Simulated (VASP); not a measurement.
Method: PBEsol GGA, VASP's PBE PAW potentials (set 64) (plane waves; VASP).

Input for VASP

### POSCAR
```
PbO
1
    2.7560000000     0.0000000000     0.0000000000
    0.0000000000     2.7560000000     0.0000000000
    0.0000000000     0.0000000000     2.7560000000
Pb O
1 1
Direct
  0.0000000000   0.0000000000   0.0000000000
  0.5000000000   0.5000000000   0.5000000000
```

KPOINTS:
```
K-points
0
gamma
 9 9 9
```

**INCAR**
```
! general
SYSTEM   =  PbO
PREC     =  Accurate
ENCUT    =  520
LREAL    =  .False.
LASPH    =  .True.

! electronic loop
EDIFF    =  1E-6   ! SCF stop (eV)
NELM     =  100   ! most electronic steps
ALGO     =  Normal   ! blocked Davidson
LMAXMIX  =  4   ! l cut-off of mixed one-centre charges

! smearing
ISMEAR   =  0   ! Gaussian
SIGMA    =  0.05

! functional
GGA      =  PS   ! PBEsol

! ions
IBRION   =  2   ! conjugate gradients
NSW      =  60
ISIF     =  3
EDIFFG   =  -0.01

! output
LWAVE    =  .False.
LCHARG   =  .False.
```

POTCAR, in this order: Pb_d O (PBE.64 set). Program: vasp_std.

Output

File OUTCAR:
```
 ion  position               nearest neighbor table
   1  0.000  0.000  0.000-   2 2.39   2 2.39   2 2.39   2 2.39   2 2.39   2 2.39   2 2.39   2 2.39
  LATTYP: Found a simple cubic cell.
 ALAT       =     2.7560000000
 Subroutine PRICEL returns:
 Original cell was already a primitive cell.
 Subroutine GETGRP returns: Found 48 space group operations
The static configuration has the point symmetry O_h .
The dynamic configuration has the point symmetry O_h .
 Subroutine INISYM returns: Found 48 space group operations
 Subroutine IBZKPT returns following result:
 Found     35 irreducible k-points:

 Following reciprocal coordinates:
            Coordinates               Weight
  0.000000  0.000000  0.000000      1.000000
  0.111111  0.000000  0.000000      6.000000
  0.222222  0.000000  0.000000      6.000000
  0.333333  0.000000  0.000000      6.000000
  0.444444  0.000000  0.000000      6.000000
  0.111111  0.111111  0.000000     12.000000
  0.222222  0.111111  0.000000     24.000000
  0.333333  0.111111  0.000000     24.000000
  0.444444  0.111111  0.000000     24.000000
  0.222222  0.222222  0.000000     12.000000
  0.333333  0.222222  0.000000     24.000000
  0.444444  0.222222  0.000000     24.000000
  0.333333  0.333333  0.000000     12.000000
  0.444444  0.333333  0.000000     24.000000
  0.444444  0.444444  0.000000     12.000000
  0.111111  0.111111  0.111111      8.000000
  0.222222  0.111111  0.111111     24.000000
  0.333333  0.111111  0.111111     24.000000
  0.444444  0.111111  0.111111     24.000000
  0.222222  0.222222  0.111111     24.000000
  0.333333  0.222222  0.111111     48.000000
  0.444444  0.222222  0.111111     48.000000
  0.333333  0.333333  0.111111     24.000000
  0.444444  0.333333  0.111111     48.000000
  0.444444  0.444444  0.111111     24.000000
...
```

### OSZICAR
```
       N       E                     dE             d eps       ncg     rms          rms(c)
DAV:   1     0.169608138244E+03    0.16961E+03   -0.11044E+04  1040   0.204E+03
DAV:   2     0.354991400404E+00   -0.16925E+03   -0.16477E+03  1058   0.440E+02
DAV:   3    -0.954903769837E+01   -0.99040E+01   -0.98085E+01  1228   0.112E+02
DAV:   4    -0.969147412533E+01   -0.14244E+00   -0.14241E+00  1096   0.133E+01
DAV:   5    -0.969511478567E+01   -0.36407E-02   -0.36406E-02  1356   0.213E+00    0.771E+00
DAV:   6    -0.795042971683E+01    0.17447E+01   -0.80880E+00  1402   0.437E+01    0.239E+00
DAV:   7    -0.792600118877E+01    0.24429E-01   -0.56036E-01  1024   0.784E+00    0.121E+00
DAV:   8    -0.790922603913E+01    0.16775E-01   -0.97795E-02  1022   0.340E+00    0.586E-01
DAV:   9    -0.790528297330E+01    0.39431E-02   -0.16938E-02  1088   0.152E+00    0.909E-02
DAV:  10    -0.790555976482E+01   -0.27679E-03   -0.26331E-03  1370   0.799E-01    0.131E-01
DAV:  11    -0.790527073278E+01    0.28903E-03   -0.13501E-03  1468   0.503E-01    0.280E-02
DAV:  12    -0.790526692286E+01    0.38099E-05   -0.75004E-05   998   0.873E-02    0.183E-02
DAV:  13    -0.790526289026E+01    0.40326E-05   -0.84900E-06  1230   0.345E-02    0.727E-03
DAV:  14    -0.790526164976E+01    0.12405E-05   -0.28989E-06   770   0.261E-02    0.660E-04
DAV:  15    -0.790526177940E+01   -0.12964E-06   -0.79060E-07   544   0.814E-03
   1 F= -.79052618E+01 E0= -.79044023E+01  d E =-.790526E+01
       N       E                     dE             d eps       ncg     rms          rms(c)
DAV:   1    -0.133940221581E+03   -0.12603E+03   -0.56148E+03  1226   0.136E+03    0.676E+01
DAV:   2    -0.254610299161E+02    0.10848E+03   -0.45238E+02  1272   0.227E+02    0.197E+01
DAV:   3    -0.182866959071E+02    0.71743E+01   -0.18153E+02  1094   0.100E+02    0.202E+01
DAV:   4    -0.769852633248E+01    0.10588E+02   -0.28615E+01  1172   0.495E+01    0.566E+00
DAV:   5    -0.721993427874E+01    0.47859E+00   -0.47831E+00  1104   0.118E+01    0.395E+00
DAV:   6    -0.695871759426E+01    0.26122E+00   -0.23234E+00  1344   0.622E+00    0.168E+00
DAV:   7    -0.691777112446E+01    0.40946E-01   -0.98336E-02  1046   0.183E+00    0.875E-01
DAV:   8    -0.690387619690E+01    0.13895E-01   -0.66224E-02  1198   0.117E+00    0.952E-02
DAV:   9    -0.690442169857E+01   -0.54550E-03   -0.28889E-03  1004   0.285E-01    0.133E-01
DAV:  10    -0.690405836141E+01    0.36334E-03   -0.13368E-03  1344   0.160E-01    0.117E-02
DAV:  11    -0.690406178810E+01   -0.34267E-05   -0.29585E-05  1028   0.367E-02    0.118E-02
DAV:  12    -0.690405870056E+01    0.30875E-05   -0.11027E-05  1076   0.227E-02    0.344E-03
DAV:  13    -0.690405879929E+01   -0.98729E-07   -0.14815E-06   734   0.852E-03
   2 F= -.69040588E+01 E0= -.69040226E+01  d E =0.100120E+01
       N       E                     dE             d eps       ncg     rms          rms(c)
DAV:   1    -0.717401065062E+02   -0.64836E+02   -0.11895E+03  1178   0.390E+02    0.502E+01
DAV:   2    -0.136287640338E+02    0.58111E+02   -0.18851E+02  1196   0.324E+02    0.119E+01
DAV:   3    -0.104455749465E+02    0.31832E+01   -0.21577E+01  1238   0.897E+01    0.579E+00
DAV:   4    -0.102717388675E+02    0.17384E+00   -0.30566E+00  1234   0.172E+01    0.199E+00
DAV:   5    -0.103926092836E+02   -0.12087E+00   -0.41660E-01  1140   0.117E+01    0.620E-01
DAV:   6    -0.103964817958E+02   -0.38725E-02   -0.42417E-02  1210   0.468E+00    0.128E-01
DAV:   7    -0.103974945926E+02   -0.10128E-02   -0.44504E-03  1194   0.952E-01    0.879E-02
DAV:   8    -0.103973501034E+02    0.14449E-03   -0.35416E-04  1434   0.304E-01    0.517E-02
DAV:   9    -0.103972657403E+02    0.84363E-04   -0.44733E-04  1202   0.534E-01    0.816E-03
DAV:  10    -0.103972663547E+02   -0.61440E-06   -0.28984E-05  1168   0.688E-02    0.392E-03
DAV:  11    -0.103972660035E+02    0.35119E-06   -0.12285E-06   552   0.274E-02
   3 F= -.10397266E+02 E0= -.10397266E+02  d E =-.249200E+01
       N       E                     dE             d eps       ncg     rms          rms(c)
DAV:   1    -0.106758992034E+02   -0.27863E+00   -0.69974E+00  1178   0.540E+01    0.307E+00
DAV:   2    -0.104671031934E+02    0.20880E+00   -0.74276E-01  1082   0.130E+01    0.965E-01
DAV:   3    -0.104352813964E+02    0.31822E-01   -0.12968E-01  1360   0.776E+00    0.475E-01
DAV:   4    -0.104303820888E+02    0.48993E-02   -0.27470E-02  1146   0.284E+00    0.851E-02
DAV:   5    -0.104305065605E+02   -0.12447E-03   -0.11592E-03   980   0.350E-01    0.389E-02
DAV:   6    -0.104305622979E+02   -0.55737E-04   -0.21432E-04  1186   0.202E-01    0.119E-02
DAV:   7    -0.104305649478E+02   -0.26499E-05   -0.19490E-05  1446   0.517E-02    0.460E-03
DAV:   8    -0.104305631563E+02    0.17916E-05   -0.21132E-06  1010   0.217E-02    0.477E-04
DAV:   9    -0.104305632328E+02   -0.76488E-07   -0.75300E-08   490   0.282E-03
   4 F= -.10430563E+02 E0= -.10430563E+02  d E =-.252530E+01
       N       E                     dE             d eps       ncg     rms          rms(c)
DAV:   1    -0.105131888785E+02   -0.82626E-01   -0.22508E+00  1178   0.311E+01    0.172E+00
DAV:   2    -0.104469989607E+02    0.66190E-01   -0.22973E-01  1088   0.735E+00    0.538E-01
DAV:   3    -0.104369561714E+02    0.10043E-01   -0.39522E-02  1368   0.449E+00    0.261E-01
DAV:   4    -0.104354628662E+02    0.14933E-02   -0.83469E-03  1160   0.158E+00    0.478E-02
DAV:   5    -0.104355032847E+02   -0.40418E-04   -0.36908E-04   980   0.201E-01    0.213E-02
DAV:   6    -0.104355228320E+02   -0.19547E-04   -0.67654E-05  1194   0.115E-01    0.560E-03
DAV:   7    -0.104355233432E+02   -0.51121E-06   -0.50845E-06  1300   0.291E-02
   5 F= -.10435523E+02 E0= -.10435523E+02  d E =-.253026E+01
```

**OUTCAR**
```
------------------------ aborting loop because EDIFF is reached ----------------------------------------
  FORCE on cell =-STRESS in cart. coord.  units (eV):
  Direction    XX          YY          ZZ          XY          YZ          ZX
  --------------------------------------------------------------------------------------
  Total        0.0165370      0.0165370      0.0165370      0.0000000      0.0000000     -0.0000000
  in kB        0.8651403      0.8651403      0.8651403      0.0000000      0.0000000     -0.0000000
  external PRESSURE =       0.8651403 kB  Pullay stress =       0.0000000 kB
  volume of cell :       30.63
      direct lattice vectors                 reciprocal lattice vectors
     3.128670921  0.000000000 -0.000000000     0.319624539 -0.000000000 -0.000000000
     0.000000000  3.128670921 -0.000000000    -0.000000000  0.319624539 -0.000000000
     0.000000000  0.000000000  3.128670921     0.000000000  0.000000000  0.319624539
 POSITION                                       TOTAL-FORCE (eV/Angst)
 -----------------------------------------------------------------------------------
      0.00000      0.00000      0.00000        -0.000000     -0.000000      0.000000
      1.56434      1.56434      1.56434         0.000000      0.000000      0.000000
 -----------------------------------------------------------------------------------
    total drift:                                0.000000      0.000000      0.000000
  FREE ENERGIE OF THE ION-ELECTRON SYSTEM (eV)
  ---------------------------------------------------
  free  energy   TOTEN  =       -10.4355233432 eV

  energy  without entropy=      -10.4355233432  energy(sigma->0) =      -10.43552334

 reached required accuracy - stopping structural energy minimisation
```
(Selected blocks of OUTCAR.)

**CONTCAR**
```
PbO
   1.00000000000000
     3.1286709209591748    0.0000000000000000   -0.0000000000000000
     0.0000000000000000    3.1286709209591748   -0.0000000000000000
     0.0000000000000000    0.0000000000000000    3.1286709209591748
  Pb              O
     1     1
Direct
     0.0000000000000000    0.0000000000000000    0.0000000000000000
     0.5000000000000000    0.5000000000000000    0.5000000000000000
```

### OUTCAR
```
 val. band max:        7.6387542567   @ k =   0.4444   0.1111   0.0000

 cond. band min:       8.5290314302   @ k =   0.4444   0.0000   0.0000


 Fermi energy:         7.9466536081

 k-point     1 :       0.0000    0.0000    0.0000
  band No.  band energies     occupation
      1      -9.8679      2.00000
      2      -9.1415      2.00000
      3      -9.1415      2.00000
      4      -8.3325      2.00000
      5      -8.3325      2.00000
      6      -8.3325      2.00000
      7      -0.6423      2.00000
      8       5.7035      2.00000
      9       5.7035      2.00000
     10       5.7035      2.00000
     11      16.7412      0.00000
     12      16.7412      0.00000
     13      16.7412      0.00000
     14      17.5261      0.00000

 k-point     2 :       0.1111    0.0000    0.0000
  band No.  band energies     occupation
      1      -9.7774      2.00000
      2      -9.1363      2.00000
      3      -9.0776      2.00000
      4      -8.3600      2.00000
      5      -8.3600      2.00000
      6      -8.3302      2.00000
      7      -0.7632      2.00000
      8       5.7417      2.00000
      9       5.8026      2.00000
     10       5.8026      2.00000
     11      14.7780      0.00000
     12      16.6659      0.00000
     13      16.6659      0.00000
     14      17.6014      0.00000

 k-point     3 :       0.2222    0.0000    0.0000
  band No.  band energies     occupation
      1      -9.5388      2.00000
      2      -9.1231      2.00000
      3      -8.9150      2.00000
      4      -8.4289      2.00000
      5      -8.4289      2.00000
      6      -8.3244      2.00000
      7      -1.0708      2.00000
      8       5.8983      2.00000
      9       6.0599      2.00000
     10       6.0599      2.00000
     11      12.3953      0.00000
     12      16.4304      0.00000
     13      16.4304      0.00000
     14      17.8233      0.00000

 k-point     4 :       0.3333    0.0000    0.0000
  band No.  band energies     occupation
...
```

Energy and stress use the plane-wave basis of the starting cell. The cell grew from 20.93 to 30.63 Å³, so the effective cutoff fell well below 520 eV, and the final volume and pressure need a fresh run from the relaxed cell. The band edges are those on the 9×9×9 mesh, which has no points on the zone boundary. The conduction band falls steeply towards it, so the true gap can be clearly smaller. Unless said otherwise, spin-orbit coupling is left out, though it shifts the bands of the heavy elements here.

The structure was generated: PbO was put into the CsCl type type (Pm-3m), which need not be its known phase. This run relaxes it. Symmetry was kept, so distortions that lower it aren't found.
